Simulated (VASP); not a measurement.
All values below come from PBEsol GGA, VASP's PBE PAW potentials (set 64) (plane waves; VASP 6.6.1). For the alloy's cell: Run with 520 eV cut-off, 13×13×4 Γ-centred mesh, tetrahedra with Blöchl corrections, potentials Zr_sv C Nb_sv.

```json
[
 {"end member": "NbC (rock salt)", "E (eV/atom)": "-10.9286", "V (Å³/atom)": "11.00", "gap (eV)": "0.00"},
 {"end member": "ZrC (rock salt)", "E (eV/atom)": "-10.2863", "V (Å³/atom)": "12.75", "gap (eV)": "0.00"}
]
```

An ordered cell with a fraction 0.75 of the second end member relaxes to

```
NbZr3C4
1.0
    0.00000     2.30501     2.30501
    2.30501     0.00000     2.30501
    9.22585     9.22585    -0.00580
Zr C Nb
3 4 1
Direct
  0.00521   0.00521   0.99609
  0.00000   0.00000   0.25000
  0.99479   0.99479   0.50391
  0.50354   0.50354   0.12235
  0.49646   0.49646   0.37765
  0.48899   0.48899   0.63326
  0.51101   0.51101   0.86674
  0.00000   0.00000   0.75000
```

Q: Estimate the mixing energy, the deviation from a linear volume and the gap.

A: Its energy is -10.4557 eV/atom, so the mixing energy is -9 meV/atom. The volume of 12.26 Å³/atom lies -0.4 % from the linear mean. The cell is without a gap at this level.
